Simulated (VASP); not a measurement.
Output of a VASP run:

File OSZICAR:
```
       N       E                     dE             d eps       ncg     rms          rms(c)
DAV:   1     0.319675492547E+03    0.31968E+03   -0.16552E+04   496   0.101E+03
DAV:   2     0.639387568871E+00   -0.31904E+03   -0.31107E+03   604   0.286E+02
DAV:   3    -0.229809100512E+02   -0.23620E+02   -0.23570E+02   648   0.738E+01
DAV:   4    -0.239666736443E+02   -0.98576E+00   -0.98475E+00   704   0.138E+01
DAV:   5    -0.239986322805E+02   -0.31959E-01   -0.31953E-01   644   0.170E+00    0.580E+00
DAV:   6    -0.238043622782E+02    0.19427E+00   -0.41534E-01   512   0.273E+00    0.352E+00
DAV:   7    -0.238020167117E+02    0.23456E-02   -0.31043E-01   512   0.268E+00    0.773E-01
DAV:   8    -0.238070899329E+02   -0.50732E-02   -0.29816E-02   632   0.791E-01    0.141E-01
DAV:   9    -0.238081122781E+02   -0.10223E-02   -0.20627E-03   728   0.174E-01    0.758E-02
DAV:  10    -0.238086411269E+02   -0.52885E-03   -0.43309E-04   608   0.101E-01    0.214E-02
DAV:  11    -0.238086892704E+02   -0.48144E-04   -0.63641E-05   528   0.439E-02    0.140E-02
DAV:  12    -0.238086960850E+02   -0.68146E-05   -0.68013E-06   448   0.124E-02    0.474E-03
DAV:  13    -0.238086986476E+02   -0.25626E-05   -0.32033E-06   424   0.838E-03    0.184E-03
DAV:  14    -0.238086986936E+02   -0.45926E-07   -0.38551E-07   320   0.319E-03
   1 F= -.23808699E+02 E0= -.23808699E+02  d E =-.742777E-55
```

### OUTCAR
```
------------------------ aborting loop because EDIFF is reached ----------------------------------------
  FORCE on cell =-STRESS in cart. coord.  units (eV):
  Direction    XX          YY          ZZ          XY          YZ          ZX
  --------------------------------------------------------------------------------------
  Total        1.0217886      1.0924961      1.2784617     -0.0000000      0.0000000      0.0000000
  in kB        8.6694072      9.2693282     10.8471602     -0.0000000      0.0000000      0.0000000
  external PRESSURE =       9.5952985 kB  Pullay stress =       0.0000000 kB
  volume of cell :      188.83
      direct lattice vectors                 reciprocal lattice vectors
     6.521871000  0.000000000  0.000000000     0.153330233  0.000000000  0.000000000
     0.000000000  6.767419000  0.000000000     0.000000000  0.147766822  0.000000000
     0.000000000  0.000000000  4.278455000     0.000000000  0.000000000  0.233729232
 POSITION                                       TOTAL-FORCE (eV/Angst)
 -----------------------------------------------------------------------------------
      0.00000      0.00000      0.00000         0.000000      0.000000      0.000000
      3.26094      3.38371      2.13923         0.000000      0.000000      0.000000
      1.79645      2.21613      0.00000        -0.048773      0.009961      0.000000
      4.72542      4.55129      0.00000         0.048773     -0.009961      0.000000
      5.05738      1.16758      2.13923        -0.048773     -0.009961      0.000000
      1.46449      5.59984      2.13923         0.048773      0.009961      0.000000
 -----------------------------------------------------------------------------------
    total drift:                               -0.000000      0.000000     -0.000000
  FREE ENERGIE OF THE ION-ELECTRON SYSTEM (eV)
  ---------------------------------------------------
  free  energy   TOTEN  =       -23.8086986936 eV

  energy  without entropy=      -23.8086986936  energy(sigma->0) =      -23.80869869
```
(Selected blocks of OUTCAR.)

POSCAR:
```
CaBr2
1
    6.5218710000     0.0000000000     0.0000000000
    0.0000000000     6.7674190000     0.0000000000
    0.0000000000     0.0000000000     4.2784550000
Ca Br
2 4
Direct
  0.0000000000   0.0000000000   0.0000000000
  0.5000000000   0.5000000000   0.5000000000
  0.2754500000   0.3274700000   0.0000000000
  0.7245500000   0.6725300000   0.0000000000
  0.7754500000   0.1725300000   0.5000000000
  0.2245500000   0.8274700000   0.5000000000
```

Problem. Reconstruct the remaining input files.

Solution. This is not unique; one that fits is the input of the run itself, PBEsol GGA, plane waves, VASP's PBE PAW potentials (set 64).

**KPOINTS**
```
Automatic mesh
0
Gamma
2 2 3
0 0 0
```

INCAR:
```
SYSTEM = CaBr2
PREC = Accurate
ENCUT = 300
EDIFF = 1E-6
NELM = 100
ALGO = Normal
LREAL = .FALSE.
LASPH = .TRUE.
ISMEAR = 0
SIGMA = 0.01
GGA = PS
LMAXMIX = 4
LWAVE = .FALSE.
LCHARG = .FALSE.
ISIF = 2
```

POTCAR, in this order: Ca_sv Br (PBE.64 set). Program: vasp_std.

At this cut-off the stress carries a Pulay error, which pulls relaxed volumes low.

The structure comes from a computed database's CaBr2 entry (Pnnm); how it stands against other phases isn't given here. The cell was not relaxed at this level, and its volume differs by -5.9 % from the start's. The k-mesh is coarse (spacing up to 0.49 per Å, 2π included), so the numbers may not be converged in it.
